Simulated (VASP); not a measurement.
A convergence study with VASP on Se (atoms displaced from the space group 152 structure): one setting is varied, all else stays as given below, so the limit is that of these other settings. The cell's lengths are 1 % over those of the tabulated start and one atom is moved, so it is off equilibrium.

```
Se
1.0
    2.20685    -3.82238     0.00000
    2.20685     3.82238     0.00000
    0.00000     0.00000     4.99950
Se
3
Direct
  0.00000   0.22500   0.66667
  0.77500   0.77500   0.00000
  0.23873   0.01373   0.33333
```

Method: PBE GGA, VASP's PBE PAW potentials (set 64) (plane waves; VASP). The tightest run used: 1000 eV cut-off, 7×7×5 Γ-centred mesh, Gaussian smearing of 0.050 eV, potentials Se.

Q: The settings run are ENCUT = 150; ENCUT = 250; ENCUT = 350; ENCUT = 450; ENCUT = 550; ENCUT = 600; ENCUT = 650; ENCUT = 700; ENCUT = 750; ENCUT = 800; ENCUT = 850; ENCUT = 1000. From which on does the stress (every component) stay within 0.1 GPa of the tightest run?

A: From ENCUT = 350 on: it is off by 0.02 there and by no more than 0.1 in any finer run, while ENCUT = 250 is off by 0.14.
```
setting       E (eV/atom)  pressure (GPa)  largest force (eV/Å)  plane waves  difference judged (GPa)
------------  -----------  --------------  --------------------  -----------  -----------------------
ENCUT = 150       -3.4993           -3.99                 0.198          364                     4.91
ENCUT = 250       -3.4978            0.57                 0.191          781                     0.14
ENCUT = 350       -3.4990            0.68                 0.193         1263                     0.02
ENCUT = 450       -3.4992            0.68                 0.194         1853                     0.01
ENCUT = 550       -3.4993            0.69                 0.194         2491                     0.00
ENCUT = 600       -3.4993            0.69                 0.194         2824                     0.00
ENCUT = 650       -3.4993            0.69                 0.195         3200                     0.00
ENCUT = 700       -3.4993            0.69                 0.195         3585                     0.00
ENCUT = 750       -3.4993            0.69                 0.195         3945                     0.00
ENCUT = 800       -3.4993            0.69                 0.195         4355                     0.00
ENCUT = 850       -3.4993            0.69                 0.195         4770                     0.00
ENCUT = 1000      -3.4993            0.69                 0.195         6092                     0.00
```

Left out are rungs that failed or repeat a setting and relaxations that didn't move; long series are thinned to 24 rows.

The compound is Se in the trig structure. The cell was not relaxed at this level, it is distorted from the ideal structure.
